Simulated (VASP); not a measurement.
Calculation: PBE GGA, VASP's PBE PAW potentials (set 64) (plane waves; VASP).

The input files of a VASP run:

### INCAR
```
LMAXMIX  =  4   # l cut-off of mixed one-centre charges
IBRION  =  2   # conjugate gradients
GGA  =  PE   # PBE
ISMEAR  =  1   # Methfessel-Paxton
EDIFFG  =  -0.03   # ionic stop
ISIF  =  2   # forces and stress, cell fixed
NELMIN  =  4
NELM  =  100   # most electronic steps
ALGO  =  Fast   # Davidson, then RMM-DIIS
PREC  =  Normal
LWAVE  =  .FALSE.
SYSTEM  =  TiN
EDIFF  =  1E-5   # SCF stop (eV)
LREAL  =  .FALSE.   # projection in real space or not
ENCUT  =  450   # plane-wave cut-off (eV)
LASPH  =  .TRUE.   # aspherical one-centre terms
NSW  =  20
SIGMA  =  0.1   # width (eV)
LCHARG  =  .FALSE.
```

File KPOINTS:
```
K-points
0
gamma
 17 17 17
0 0 0
```

POSCAR:
```
TiN
1.0
  0.0000000000   2.1245709322   2.1245709322
  2.1245709322   0.0000000000   2.1245709322
  2.1245709322   2.1245709322   0.0000000000
Ti N
1 1
Cartesian
  0.0000000000   0.0000000000   0.0000000000
  2.1245709322   2.1245709322   2.1245709322
```

POTCAR, in this order: Ti_sv N (PBE.64 set). Program: vasp_std.

**Question.** What will the output report for the number of irreducible k-points (NKPTS), largest plane-wave count, number of space-group operations, FFT grid (NGX, NGY, NGZ)?

**Answer.** 
```yaml
number of irreducible k-points (NKPTS): 165
largest_plane_wave_count: 431
number_of_space_group_operations: 48
FFT grid (NGX, NGY, NGZ): 16 × 16 × 16
```

The compound is TiN in the rock salt structure. It was relaxed first. The electron count is odd and the run is not spin-polarised, which forces a metal.
